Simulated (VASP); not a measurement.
Calculation: PBE GGA, VASP's PBE PAW potentials (set 64) (plane waves; VASP 6.6.1).

A VASP calculation is set up with these files.

POSCAR:
```
CsCl
1
    4.1200000000     0.0000000000     0.0000000000
    0.0000000000     4.1200000000     0.0000000000
    0.0000000000     0.0000000000     4.1200000000
Cs Cl
1 1
Direct
  0.0000000000   0.0000000000   0.0000000000
  0.5000000000   0.5000000000   0.5000000000
```

KPOINTS:
```
K-points
0
Gamma
6 6 6
```

**INCAR**
```
! general
SYSTEM =CsCl
PREC   =Accurate
ENCUT  =400   ! plane-wave cut-off (eV)
LREAL  =.FALSE.   ! projection in real space or not
LASPH  =.TRUE.   ! aspherical one-centre terms

! electronic loop
EDIFF  =1E-6
NELM   =100
ALGO   =Normal   ! blocked Davidson
LMAXMIX=4

! smearing
ISMEAR =2
SIGMA  =0.3   ! width (eV)

! functional
GGA    =PE

! ions
ISIF   =2

! output
LWAVE  =.FALSE.
LCHARG =.FALSE.
```

POTCAR, in this order: Cs_sv Cl (PBE.64 set). Program: vasp_std.

Unless said otherwise, spin-orbit coupling is left out, though it shifts the bands of the heavy elements here.

Problem. Predict the energy per atom (σ→0), pressure, band gap (on the k-mesh).

Solution. 
```yaml
energy per atom (σ→0): -3.260 eV/atom
band gap (on the k-mesh): 5.27 eV
pressure: 1.03 GPa
```

**OSZICAR**
```
...
DAV:   6    -0.655658456777E+01    0.36900E+00   -0.63177E-01   540   0.460E+00    0.176E+00
DAV:   7    -0.651249464556E+01    0.44090E-01   -0.20286E-01   640   0.254E+00    0.104E+00
DAV:   8    -0.651332293573E+01   -0.82829E-03   -0.15692E-02   564   0.928E-01    0.135E-01
DAV:   9    -0.651371947673E+01   -0.39654E-03   -0.31016E-03   608   0.364E-01    0.114E-01
DAV:  10    -0.651386018707E+01   -0.14071E-03   -0.26515E-04   576   0.137E-01    0.187E-02
DAV:  11    -0.651387612030E+01   -0.15933E-04   -0.29633E-05   600   0.407E-02    0.568E-03
DAV:  12    -0.651387578742E+01    0.33288E-06   -0.83387E-06   580   0.183E-02
   1 F= -.65138758E+01 E0= -.65196403E+01  d E =0.230580E-01
```

The compound is CsCl in the CsCl type structure. The cell was not relaxed at this level. The run is one of a series of settings (ISMEAR = 2, SIGMA = 0.3 against the base run), some of them coarse on purpose.
